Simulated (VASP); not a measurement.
A run of VASP 6.6.1 is set up as follows.

The input INCAR:

```
SYSTEM = BiTeBr
PREC     = Accurate       ! precision mode
ENCUT    = 520            ! plane-wave cutoff, eV
EDIFF    = 1E-6           ! SCF threshold, eV
ISMEAR   = 0              ! smearing method
SIGMA    = 0.01           ! smearing width, eV
LREAL    = .FALSE.        ! projectors in reciprocal space
LASPH    = .TRUE.         ! aspherical terms in the spheres
NELM     = 100            ! most SCF steps
ALGO     = Fast           ! electronic algorithm
ISIF     = 2              ! what is computed and relaxed
LWAVE    = .FALSE.        ! write WAVECAR
LCHARG   = .FALSE.        ! write CHGCAR
LDIPOL   = .TRUE.       
IDIPOL   = 3            
DIPOL    = 0.5 0.5 0.290
GGA      = PE             ! functional
NBANDS   = 21             ! bands
```

File KPOINTS:

```
Automatic mesh
0
G
  6 6 1
  0 0 0
```

File POSCAR:

```
BiTeBr
1.0
    4.2005375743      0.0000000000      0.0000000000
   -2.1002687872      3.6377722489      0.0000000000
    0.0000000000      0.0000000000     31.0286717608
Bi Te Br
1 1 1
Direct
    0.3333333333      0.6666666667      0.2917932259
    0.6666666667      0.3333333333      0.3510240669
    0.6666666667      0.3333333333      0.2273456394
```

Potentials or basis: VASP PAW PBE potentials, release 64 (Bi_d, Te, Br).

Run with:

```sh
$ cat potpaw_PBE.64/Bi_d/POTCAR potpaw_PBE.64/Te/POTCAR potpaw_PBE.64/Br/POTCAR > POTCAR
$ mpirun -np 1 vasp_std > vasp.out
```

Q: What does it give for the largest force?

A: 0.176 eV/Å.

Q: What does it give for the band gap on the k mesh?

A: 1.85 eV, indirect (least direct gap 2.28 eV).

Forces in eV/Å, atoms in the order of the input:
```
Bi   0.000  0.000 -0.108
Te   0.000  0.000  0.176
Br   0.000  0.000 -0.068
```

Caveat: spin-orbit coupling is left out, which as a rule narrows the gap of such compounds by several tenths of an eV.

Timing: the PBE single point behind this (3 atoms in its input) took 2.3 min on one MPI rank of Intel Xeon Platinum 8488C (Sapphire Rapids). The host was shared with other jobs, which can slow a run.
